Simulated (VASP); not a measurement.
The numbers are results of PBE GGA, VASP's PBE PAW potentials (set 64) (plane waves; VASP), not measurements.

A VASP calculation is set up with these files.

INCAR:
```
ALGO  =  Normal
EDIFF  =  1E-7
ENCUT  =  600
GGA  =  PE
ISIF  =  2
ISMEAR  =  1
LASPH  =  T
LCHARG  =  F
LMAXMIX  =  4
LREAL  =  F
LWAVE  =  F
NELM  =  100
PREC  =  Accurate
SIGMA  =  0.1
SYSTEM  =  InN
```

POSCAR:
```
InN
1
    1.7661260169    -3.0590200662     0.0000000000
    1.7661260169     3.0590200662     0.0000000000
    0.0000000000     0.0000000000     5.6966459070
In N
2 2
Direct
  0.6666670000   0.3333330000   0.4998532939
  0.3333330000   0.6666670000   0.9998532939
  0.6666670000   0.3333330000   0.8791467061
  0.3333330000   0.6666670000   0.3791467061
```

**KPOINTS**
```
Automatic mesh
0
Gamma
10 10 6
0 0 0
```

POTCAR, in this order: In_d N (PBE.64 set). Program: vasp_std.

Unless said otherwise, spin-orbit coupling is left out, though it shifts the bands of the heavy elements here.

Estimate the energy per atom (σ→0), pressure, band gap (on the k-mesh).

| Item | Result |
|---|---|
| energy per atom (σ→0) | -5.340 eV/atom |
| band gap (on the k-mesh) | none (metal, semimetal or under 0.01 eV) |
| pressure | 5.96 GPa |

OSZICAR:
```
...
DAV:  11    -0.213614090649E+02   -0.72649E-03   -0.65379E-03  4182   0.820E-01    0.175E-01
DAV:  12    -0.213610750076E+02    0.33406E-03   -0.16717E-03  3806   0.519E-01    0.294E-02
DAV:  13    -0.213610890634E+02   -0.14056E-04   -0.11769E-04  3298   0.908E-02    0.925E-03
DAV:  14    -0.213610889279E+02    0.13554E-06   -0.33587E-06  3226   0.195E-02    0.875E-03
DAV:  15    -0.213610890381E+02   -0.11014E-06   -0.10482E-06  2868   0.721E-03    0.431E-03
DAV:  16    -0.213610886334E+02    0.40466E-06   -0.21457E-06  3112   0.180E-02    0.191E-03
DAV:  17    -0.213610886112E+02    0.22178E-07   -0.22601E-07  2384   0.331E-03
   1 F= -.21361089E+02 E0= -.21361176E+02  d E =0.261688E-03
```

The compound is InN in the wurtzite structure. This cell was strained or had an atom moved on purpose.
